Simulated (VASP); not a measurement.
All values below come from r2SCAN meta-GGA, VASP's PBE PAW potentials (set 64) (plane waves; VASP).

The input files of a VASP run:

**INCAR**
```
! general
SYSTEM   =  NaF
PREC     =  Accurate
ENCUT    =  600
LREAL    =  .False.
LASPH    =  .True.

! electronic loop
EDIFF    =  1E-7
NELM     =  100
ALGO     =  Normal
LMIXTAU  =  .True.

! smearing
ISMEAR   =  0
SIGMA    =  0.05

! functional
METAGGA  =  R2SCAN

! ions
ISIF     =  2

! output
LWAVE    =  .False.
LCHARG   =  .False.
```

File POSCAR:
```
NaF
3.2328070
  0.0000000000   0.7071068765   0.7071068765
  0.7071068765   0.0000000000   0.7071068765
  0.7071068765   0.7071068765   0.0000000000
Na F
1 1
Direct
  0.0000000000   0.0000000000   0.0000000000
  0.5218728395   0.4781271605   0.5218728395
```

**KPOINTS**
```
Automatic mesh
0
Gamma
10 10 10
0 0 0
```

POTCAR, in this order: Na_pv F (PBE.64 set). Program: vasp_std.

Estimate the energy per atom (σ→0), largest force, band gap (on the k-mesh).

The energy per atom (σ→0) is -6.296 eV/atom. The band gap (on the k-mesh) is 7.41 eV. The largest force is 0.308 eV/Å.

**OSZICAR**
```
...
DAV:  13    -0.125914902122E+02   -0.16817E-02   -0.15295E-03  2349   0.546E-01    0.197E-02
DAV:  14    -0.125916788436E+02   -0.18863E-03   -0.14800E-04  2268   0.179E-01    0.299E-02
DAV:  15    -0.125916131603E+02    0.65683E-04   -0.23165E-04  2268   0.206E-01    0.101E-02
DAV:  16    -0.125916932615E+02   -0.80101E-04   -0.46661E-05  2280   0.100E-01    0.268E-03
DAV:  17    -0.125916923646E+02    0.89681E-06   -0.17197E-06  2571   0.200E-02    0.152E-03
DAV:  18    -0.125916899275E+02    0.24371E-05   -0.15896E-07  2355   0.687E-03    0.104E-03
DAV:  19    -0.125916899629E+02   -0.35363E-07   -0.58436E-07  2280   0.123E-02
   1 F= -.12591690E+02 E0= -.12591690E+02  d E =-.147562E-12
```

The compound is NaF in the rock salt structure. This cell was strained or had an atom moved on purpose.
